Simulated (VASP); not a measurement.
A convergence study with VASP on TaC (rock salt): a few settings are varied, all else stays as given below, so the limit is that of these other settings. The cell's lengths are 1 % over those of the tabulated start and one atom is moved, so it is off equilibrium.

```
TaC
1.0
    0.00000     2.25230     2.25230
    2.25230     0.00000     2.25230
    2.25230     2.25230     0.00000
Ta C
1 1
Direct
  0.00000   0.00000   0.00000
  0.48655   0.51345   0.51345
```

Computed with PBEsol GGA, VASP's PBE PAW potentials (set 64) (plane waves; VASP). The last row used: LREAL = Auto, 700 eV cut-off, 12×12×12 Γ-centred mesh, first-order Methfessel-Paxton smearing of 0.10 eV, potentials Ta_pv C.

```json
[
 {"setting": "ENCUT = 400, LREAL = .FALSE., PREC = Normal", "E (eV/atom)": "-11.7326", "pressure (GPa)": "-13.43", "plane waves": "432"},
 {"setting": "ENCUT = 500, LREAL = .FALSE., PREC = Normal", "E (eV/atom)": "-11.7299", "pressure (GPa)": "-12.42", "plane waves": "604"},
 {"setting": "ENCUT = 600, LREAL = .FALSE., PREC = Normal", "E (eV/atom)": "-11.7304", "pressure (GPa)": "-12.50", "plane waves": "778"},
 {"setting": "ENCUT = 700, LREAL = .FALSE., PREC = Normal", "E (eV/atom)": "-11.7315", "pressure (GPa)": "-12.52", "plane waves": "982"},
 {"setting": "ENCUT = 500, LREAL = .FALSE., PREC = Accurate", "E (eV/atom)": "-11.7299", "pressure (GPa)": "-12.42", "plane waves": "604"},
 {"setting": "ENCUT = 600, LREAL = .FALSE., PREC = Accurate", "E (eV/atom)": "-11.7304", "pressure (GPa)": "-12.49", "plane waves": "778"},
 {"setting": "ENCUT = 400, LREAL = Auto, PREC = Normal", "E (eV/atom)": "-11.7324", "pressure (GPa)": "-13.38", "plane waves": "432"},
 {"setting": "ENCUT = 500, LREAL = Auto, PREC = Normal", "E (eV/atom)": "-11.7298", "pressure (GPa)": "-12.50", "plane waves": "604"},
 {"setting": "ENCUT = 600, LREAL = Auto, PREC = Normal", "E (eV/atom)": "-11.7306", "pressure (GPa)": "-12.52", "plane waves": "778"},
 {"setting": "ENCUT = 700, LREAL = Auto, PREC = Normal", "E (eV/atom)": "-11.7315", "pressure (GPa)": "-12.52", "plane waves": "982"},
 {"setting": "ENCUT = 400, LREAL = Auto, PREC = Accurate", "E (eV/atom)": "-11.7324", "pressure (GPa)": "-13.41", "plane waves": "432"},
 {"setting": "ENCUT = 500, LREAL = Auto, PREC = Accurate", "E (eV/atom)": "-11.7301", "pressure (GPa)": "-12.39", "plane waves": "604"},
 {"setting": "ENCUT = 600, LREAL = Auto, PREC = Accurate", "E (eV/atom)": "-11.7307", "pressure (GPa)": "-12.49", "plane waves": "778"},
 {"setting": "ENCUT = 700, LREAL = Auto, PREC = Accurate", "E (eV/atom)": "-11.7316", "pressure (GPa)": "-12.48", "plane waves": "982"}
]
```

Left out are rungs that failed or repeat a setting and relaxations that didn't move; long series are thinned to 24 rows.

The compound is TaC in the rock salt structure. The cell was not relaxed at this level, it is distorted from the ideal structure. The electron count is odd and the run is not spin-polarised, which forces a metal.
